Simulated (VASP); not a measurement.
# ThN (Pm-3m) in VASP: notebook

The runs below take ThN through single point, with PBE.

All numbers are computed with VASP 6.6.1; they aren't measurements. Logs are shortened: lines on timing, memory, paths and dates and some standing lists are left out, and cuts for length are marked.

## 1. The structure

The structure is cubic, space group Pm-3m (No. 221). The conventional cell has a = 3.238 Å, b = 3.238 Å, c = 3.238 Å, α = 90.00°, β = 90.00°, γ = 90.00°. Th (site symmetry m-3m) has 8 N at 2.80 Å as nearest neighbours. N (site symmetry m-3m) has 8 Th at 2.80 Å as nearest neighbours.

The cell comes from a database or a generator and needn't be the stable form of this composition.

## 2. Single point, PBE

File INCAR:

```
SYSTEM = ThN
PREC = Accurate ; ENCUT = 520
EDIFF = 1E-6 ; ISMEAR = 0
SIGMA = 0.05 ; LREAL = .FALSE.
LASPH = .TRUE. ; NELM = 100
ALGO = Normal ; ISIF = 2
LWAVE = .FALSE. ; LCHARG = .TRUE.
GGA = PE ; LELF = .TRUE.
LVHAR = .TRUE. ; NBANDS = 16
```

File KPOINTS:

```
regular mesh
0
G
  12 12 12
  0 0 0
```

File POSCAR:

```
ThN
1.0
    3.2377861234      0.0000000000      0.0000000000
    0.0000000000      3.2377861234      0.0000000000
    0.0000000000      0.0000000000      3.2377861234
Th N
1 1
Direct
    0.0000000000      0.0000000000      0.0000000000
    0.5000000000      0.5000000000      0.5000000000
```

Potentials or basis: VASP PAW PBE potentials, release 64 (Th, N).

Run with:

```bash
$ cat potpaw_PBE.64/Th/POTCAR potpaw_PBE.64/N/POTCAR > POTCAR
$ mpirun -np 1 vasp_std > vasp.out
```

OUTCAR:

```text
SYSTEM = ThN
   PREC = Accurate
   ENCUT = 520
   EDIFF = 1E-6
   ISMEAR = 0
   LREAL = .FALSE.
   LASPH = .TRUE.
   NELM = 100
   ISIF = 2
   GGA = PE

 ion  position               nearest neighbor table
   1  0.000  0.000  0.000-
   2  0.500  0.500  0.500-

  LATTYP: Found a simple cubic cell.
 ALAT       =     3.2377861234

  Lattice vectors:

 A1 = (   3.2377861234,   0.0000000000,   0.0000000000)
 A2 = (   0.0000000000,   3.2377861234,   0.0000000000)
 A3 = (   0.0000000000,   0.0000000000,   3.2377861234)

Analysis of symmetry for initial positions (statically):
=====================================================================
 Subroutine PRICEL returns:
 Original cell was already a primitive cell.

 Routine SETGRP: Setting up the symmetry group for a
 simple cubic supercell.

 Subroutine GETGRP returns: Found 48 space group operations
 (whereof 48 operations were pure point group operations)
 out of a pool of 48 trial point group operations.

The static configuration has the point symmetry O_h .

Analysis of symmetry for dynamics (positions and initial velocities):
=====================================================================
 Subroutine PRICEL returns:
 Original cell was already a primitive cell.

 Routine SETGRP: Setting up the symmetry group for a
 simple cubic supercell.

 Subroutine GETGRP returns: Found 48 space group operations
 (whereof 48 operations were pure point group operations)
 out of a pool of 48 trial point group operations.

The dynamic configuration has the point symmetry O_h .

 Subroutine INISYM returns: Found 48 space group operations
 (whereof 48 operations are pure point group operations),
 and found     1 'primitive' translations

----------------------------------------------------------------------------------------

                                     Primitive cell

  volume of cell :      33.9426

  direct lattice vectors                    reciprocal lattice vectors
     3.237786123  0.000000000  0.000000000     0.308853013  0.000000000  0.000000000
     0.000000000  3.237786123  0.000000000     0.000000000  0.308853013  0.000000000
     0.000000000  0.000000000  3.237786123     0.000000000  0.000000000  0.308853013

  length of vectors
     3.237786123  3.237786123  3.237786123     0.308853013  0.308853013  0.308853013

  position of ions in fractional coordinates (direct lattice)
     0.000000000  0.000000000  0.000000000
     0.500000000  0.500000000  0.500000000

  ion indices of the primitive-cell ions
   primitive index   ion index
                 1           1
                 2           2

----------------------------------------------------------------------------------------

 KPOINTS: regular mesh

Automatic generation of k-mesh.
 Grid dimensions read from file:
 generate k-points for:   12   12   12

 Generating k-lattice:

  Cartesian coordinates                     Fractional coordinates (reciprocal lattice)
     0.025737751  0.000000000  0.000000000     0.083333333  0.000000000  0.000000000
     0.000000000  0.025737751  0.000000000     0.000000000  0.083333333  0.000000000
     0.000000000  0.000000000  0.025737751     0.000000000  0.000000000  0.083333333

  Length of vectors
     0.025737751  0.025737751  0.025737751

  Shift w.r.t. Gamma in fractional coordinates (k-lattice)
     0.000000000  0.000000000  0.000000000

 Subroutine IBZKPT returns following result:
 ===========================================

 Found     84 irreducible k-points:

 Following reciprocal coordinates:
            Coordinates               Weight
  0.000000  0.000000  0.000000      1.000000
  0.083333  0.000000  0.000000      6.000000
  0.166667  0.000000  0.000000      6.000000
  0.250000  0.000000  0.000000      6.000000
  0.333333  0.000000  0.000000      6.000000
  0.416667  0.000000  0.000000      6.000000
[... 16 lines left out ...]
  0.333333  0.333333  0.000000     12.000000
  0.416667  0.333333  0.000000     24.000000
 [... further k-points ...]
   k-points           NKPTS =     84   k-points in BZ     NKDIM =     84   number of bands    NBANDS=     16
   number of dos      NEDOS =    301   number of ions     NIONS =      2
   total plane-waves  NPLWV =  13824
   dimension x,y,z NGX =    24 NGY =   24 NGZ =   24
   dimension x,y,z NGXF=    48 NGYF=   48 NGZF=   48
   ions per type =               1   1
   NGX,Y,Z   is equivalent  to a cutoff of  12.32, 12.32, 12.32 a.u.
   NGXF,Y,Z  is equivalent  to a cutoff of  24.65, 24.65, 24.65 a.u.
 SYSTEM =  ThN
   PREC   = accura    normal or accurate (medium, high low for compatibility)
   ISTART =      0    job   : 0-new  1-cont  2-samecut
   ICHARG =      2    charge: 1-file 2-atom 10-const
   ISPIN  =      1    spin polarized calculation?
   LNONCOLLINEAR =      F non collinear calculations
   LSORBIT =      F    spin-orbit coupling
   LASPH  =      T    aspherical Exc in radial PAW
   ENCUT  =  520.0 eV  38.22 Ry    6.18 a.u.   6.02  6.02  6.02*2*pi/ulx,y,z
   NELM   =    100;   NELMIN=  2; NELMDL= -5     # of ELM steps
   EDIFF  = 0.1E-05   stopping-criterion for ELM
   LREAL  =      F    real-space projection
[... 7 lines left out ...]
   TEBEG  =    0.0;   TEEND  =   0.0 temperature during run
   PSTRESS=    0.0 pullay stress
   NELECT =      17.0000    total number of electrons
   NUPDOWN=      -1.0000    fix difference up-down
   EMIN   =  10.00;   EMAX   =-10.00  energy-range for DOS
   EFERMI =   0.00;   METHOD = LEGACY
   ISMEAR =     0;   SIGMA  =   0.05  broadening in eV -4-tet -1-fermi 0-gaus
   EFERMI_NEDOS =   21; number of points for ismear=-14 and -15
   IALGO  =     38    algorithm
   IMIX   =      4    mixing-type and parameters
     AMIX     =   0.40;   BMIX     =  1.00
     AMIX_MAG =   1.60;   BMIX_MAG =  1.00
  volume/ion in A,a.u.               =      16.97       114.53
  Fermi-wavevector in a.u.,A,eV,Ry     =   1.300099  2.456830 22.997337  1.690257
  Thomas-Fermi vector in A             =   2.431320
   LORBIT       =      0    0 simple, 1 ext, 2 COOP (PROOUT), +10 PAW based schemes
   GGA     = PE    functional components
   LHFCALC =     F    Hartree Fock is set to
   AEXX    =    0.0000 exact exchange contribution
   IVDW    =     0    specifies the selected vdW correction
   LEPSILON=     F    determine dielectric tensor
   LRPA    =     F    only Hartree local field effects (RPA)
 non-spin polarized calculation
 Gauss-broadening in eV      SIGMA  =   0.05
  energy-cutoff  :      520.00
  volume of cell :       33.94
 maximum number of plane-waves:       931
   NGX = 13   NGY = 13   NGZ = 13

 number of electron      17.0000002 magnetization

 Free energy of the ion-electron system (eV)
  ---------------------------------------------------
  ext. energy  EPLUGINS =         0.00000000
  ---------------------------------------------------
  free energy    TOTEN  =       -17.23079223 eV

  energy without entropy =      -17.22996907  energy(sigma->0) =      -17.23038065

 E-fermi :   9.0822     XC(G=0): -11.8697

 val. band max:        9.0290488888   @ k =   0.3333   0.2500   0.0000
 cond. band min:       9.0996372586   @ k =   0.4167   0.4167   0.0833
 fundamental gap:      0.0705883699
 Fermi energy:         9.0821645036

 k-point     1 :       0.0000    0.0000    0.0000
  band No.  band energies     occupation
      1     -30.9822      2.00000
      2      -7.7235      2.00000
      3      -7.7235      2.00000
      4      -7.7235      2.00000
      5      -5.1939      2.00000
      6       6.8013      2.00000
[... 8 lines left out ...]
     15      12.0750      0.00000
     16      12.6325      0.00000

 k-point     2 :       0.0833    0.0000    0.0000
  band No.  band energies     occupation
      1     -30.9666      2.00000
      2      -8.0740      2.00000
      3      -7.7004      2.00000
      4      -7.7004      2.00000
      5      -4.9528      2.00000
      6       6.7377      2.00000
[... 8 lines left out ...]
     15      12.0432      0.00000
     16      12.5939      0.00000

 k-point     3 :       0.1667    0.0000    0.0000
  band No.  band energies     occupation
      1     -30.9239      2.00000
      2      -8.8256      2.00000
      3      -7.6363      2.00000
      4      -7.6363      2.00000
      5      -4.4774      2.00000
      6       5.9687      2.00000
[... 8 lines left out ...]
     15      12.5129      0.00000
     16      12.5142      0.00000

 k-point     4 :       0.2500    0.0000    0.0000
  band No.  band energies     occupation
      1     -30.8646      2.00000
      2      -9.6273      2.00000
      3      -7.5468      2.00000
      4      -7.5468      2.00000
      5      -4.0022      2.00000
      6       5.0530      2.00000
[... 8 lines left out ...]
     15      12.4566      0.00000
     16      12.4568      0.00000

 k-point     5 :       0.3333    0.0000    0.0000
  band No.  band energies     occupation
      1     -30.8043      2.00000
      2     -10.2979      2.00000
      3      -7.4549      2.00000
      4      -7.4549      2.00000
      5      -3.6011      2.00000
      6       4.2566      2.00000
[... 8 lines left out ...]
     15      12.4644      0.00000
     16      12.4644      0.00000

 k-point     6 :       0.4167    0.0000    0.0000
  band No.  band energies     occupation
      1     -30.7594      2.00000
      2     -10.7366      2.00000
      3      -7.3861      2.00000
      4      -7.3861      2.00000
      5      -3.3220      2.00000
      6       3.7119      2.00000
[... 8 lines left out ...]
     15      12.5175      0.00000
     16      12.5176      0.00000
[... 267 lines left out ...]
 k-point    21 :       0.4167    0.2500    0.0000
  band No.  band energies     occupation
      1     -30.6464      2.00000
      2     -10.3637      2.00000
      3      -8.9089      2.00000
      4      -7.2398      2.00000
      5      -3.8798      2.00000
      6       4.8530      2.00000
[... 8 lines left out ...]
     15      11.8183      0.00000
     16      12.5803      0.00000

 k-point    22 :       0.5000    0.2500    0.0000
  band No.  band energies     occupation
      1     -30.6301      2.00000
      2     -10.5081      2.00000
      3      -8.8588      2.00000
      4      -7.2168      2.00000
      5      -3.9170      2.00000
      6       4.9334      2.00000
[... 8 lines left out ...]
     15      11.9884      0.00000
     16      12.5593      0.00000

 k-point    23 :       0.3333    0.3333    0.0000
  band No.  band energies     occupation
      1     -30.6319      2.00000
      2      -9.8648      2.00000
      3      -9.5542      2.00000
      4      -7.2234      2.00000
      5      -4.0232      2.00000
      6       4.9977      2.00000
[... 8 lines left out ...]
     15      11.7853      0.00000
     16      12.6053      0.00000

 k-point    24 :       0.4167    0.3333    0.0000
  band No.  band energies     occupation
      1     -30.5884      2.00000
      2     -10.1504      2.00000
      3      -9.5297      2.00000
      4      -7.1647      2.00000
      5      -4.2212      2.00000
      6       5.3077      2.00000
[... 8 lines left out ...]
     15      11.8822      0.00000
     16      12.2077      0.00000

 [... further k-points ...]
[... 5 lines left out ...]
  --------------------------------------------------------------------------------------
  -------------------------------------------------------------------------------------
  Total       -2.6379565     -2.6379565     -2.6379565     -0.0000000     -0.0000000     -0.0000000
  in kB     -124.5184584   -124.5184584   -124.5184584     -0.0000000     -0.0000000     -0.0000000
  external PRESSURE =    -124.5184584 kB  Pullay stress =       0.0000000 kB

 VOLUME and BASIS-vectors are now :
 -----------------------------------------------------------------------------
  energy-cutoff  :      520.00
  volume of cell :       33.94
      direct lattice vectors                 reciprocal lattice vectors
     3.237786123  0.000000000  0.000000000     0.308853013  0.000000000  0.000000000
     0.000000000  3.237786123  0.000000000     0.000000000  0.308853013  0.000000000
     0.000000000  0.000000000  3.237786123     0.000000000  0.000000000  0.308853013

 POSITION                                       TOTAL-FORCE (eV/Angst)
 -----------------------------------------------------------------------------------
      0.00000      0.00000      0.00000         0.000000      0.000000      0.000000
      1.61889      1.61889      1.61889         0.000000      0.000000      0.000000
 -----------------------------------------------------------------------------------
    total drift:                                0.000000      0.000000     -0.000000

  FREE ENERGIE OF THE ION-ELECTRON SYSTEM (eV)
  ---------------------------------------------------
  free  energy   TOTEN  =       -17.2307922284 eV

  energy  without entropy=      -17.2299690708  energy(sigma->0) =      -17.23038065
```

It took 27 s on 1 thread of Intel Xeon Platinum 8375C at 2.90GHz (Ice Lake), shared host; peak memory 0.18 GiB.

What came out:

```
Free energy            : -17.2308 eV
Pressure               : -12.5 GPa
Band gap on the k mesh : none (metal or under the smearing width)
```

Caveat: spin-orbit coupling is left out, which moves the levels of the heavy elements.

## 3. Single point, PBE

This run uses another cell than the first one, of 16.05 Å³/atom, 0.945 times its volume.

File INCAR:

```
SYSTEM = ThN
ALGO = Fast
EDIFF = 1E-6
ENCUT = 520
GGA = PE
ISIF = 2
ISMEAR = 0
LASPH = .True.
LCHARG = .False.
LREAL = .False.
LWAVE = .False.
NBANDS = 16
NELM = 100
PREC = Accurate
SIGMA = 0.05
```

File KPOINTS:

```
k-points
0
Gamma
  12 12 12
  0 0 0
```

File POSCAR:

```
ThN
1.0
    3.1778132790      0.0000000000      0.0000000000
    0.0000000000      3.1778132790      0.0000000000
    0.0000000000      0.0000000000      3.1778132790
Th N
1 1
Direct
    0.0000000000      0.0000000000      0.0000000000
    0.5000000000      0.5000000000      0.5000000000
```

Potentials or basis: VASP PAW PBE potentials, release 64 (Th, N).

Run with:

```bash
$ cat potpaw_PBE.64/Th/POTCAR potpaw_PBE.64/N/POTCAR > POTCAR
$ mpirun -np 1 vasp_std > vasp.out
```

Run time: 53 s. Hardware: 1 thread of Intel Xeon Platinum 8375C at 2.90GHz (Ice Lake), shared host; peak memory 0.19 GiB.

Results (log left out):

| Property | Result |
| --- | --- |
| Free energy | -17.3359 eV |
| Pressure | -5.5 GPa |
| Band gap on the k mesh | none (metal or under the smearing width) |

Levels at points of the mesh, in eV from the Fermi level:
```tsv
k point	band 4	band 5	band 6	band 7	band 8	band 9	band 10	band 11	band 12	band 13
(0.00, 0.00, 0.00)	-16.65	-14.58	-2.48	-2.48	-1.78	-1.78	-1.78	1.85	1.85	1.85
(0.50, 0.00, 0.00)	-16.22	-12.32	-5.82	-2.94	-2.94	-1.26	0.36	1.39	2.19	2.19
(0.50, 0.50, 0.00)	-15.87	-14.14	-2.98	-2.98	-2.40	-0.58	1.21	1.95	1.95	2.85
(0.50, 0.50, 0.50)	-18.73	-13.36	-6.24	-6.24	-6.24	2.23	2.23	2.23	2.95	3.28
```

Caveat: spin-orbit coupling is left out, which moves the levels of the heavy elements.

## 4. Single point, PBE

This run uses another cell than the first one, of 16.51 Å³/atom, 0.973 times its volume.

File INCAR:

```
  PREC = Accurate
  ENCUT = 520
  EDIFF = 1E-7
  ISMEAR = 0
  SIGMA = 0.05
  LREAL = F
  LASPH = T
  NELM = 80
  ALGO = Normal
  ISIF = 2
  LWAVE = F
  LCHARG = F
  GGA = PE
  NBANDS = 16
```

File KPOINTS:

```
regular mesh
0
Gamma
  12 12 12
```

File POSCAR:

```
ThN
1.0
    3.2080799889      0.0000000000      0.0000000000
    0.0000000000      3.2080799889      0.0000000000
    0.0000000000      0.0000000000      3.2080799889
Th N
1 1
Direct
    0.0000000000      0.0000000000      0.0000000000
    0.5000000000      0.5000000000      0.5000000000
```

Run with:

```bash
$ cat potpaw_PBE.64/Th/POTCAR potpaw_PBE.64/N/POTCAR > POTCAR
$ mpirun -np 1 vasp_std > vasp.out
```

Run time: 37 s. Hardware: 1 thread of Intel Xeon Platinum 8375C at 2.90GHz (Ice Lake), shared host; peak memory 0.18 GiB.

It converged, with:

```
Free energy            : -17.2935 eV
Pressure               : -9.3 GPa
Band gap on the k mesh : none (metal or under the smearing width)
```

Levels at points of the mesh, in eV from the Fermi level:
| k point | band 6 | band 7 | band 8 | band 9 | band 10 | band 11 |
| --- | --- | --- | --- | --- | --- | --- |
| (0.00, 0.00, 0.00) | -2.38 | -2.38 | -1.73 | -1.73 | -1.73 | 1.82 |
| (0.50, 0.00, 0.00) | -5.69 | -2.81 | -2.81 | -1.21 | 0.42 | 1.36 |
| (0.50, 0.50, 0.00) | -2.90 | -2.90 | -2.28 | -0.60 | 1.15 | 1.89 |
| (0.50, 0.50, 0.50) | -6.02 | -6.02 | -6.02 | 2.16 | 2.16 | 2.16 |

Caveat: spin-orbit coupling is left out, which moves the levels of the heavy elements.

## 5. The runs side by side

```csv
cell,gap on the mesh (eV),pressure (GPa)
"Pm-3m, 16.97 Å³/atom",none,-12.5
"Pm-3m, 16.05 Å³/atom",none,-5.5
"Pm-3m, 16.51 Å³/atom",none,-9.3
```

Alike in all rows: task single point; level PBE; potentials or basis VASP PAW PBE potentials, release 64 (Th, N); no spin polarisation; k mesh 12 × 12 × 12; cutoff (eV) 520; smearing gaussian 0.05 eV.

Every run on the cell as given and a fine mesh finds a metal.

Caveats: spin-orbit coupling is left out, which moves the levels of the heavy elements.

Total energies depend on the potentials used, so only differences within one code and one set of settings carry meaning.
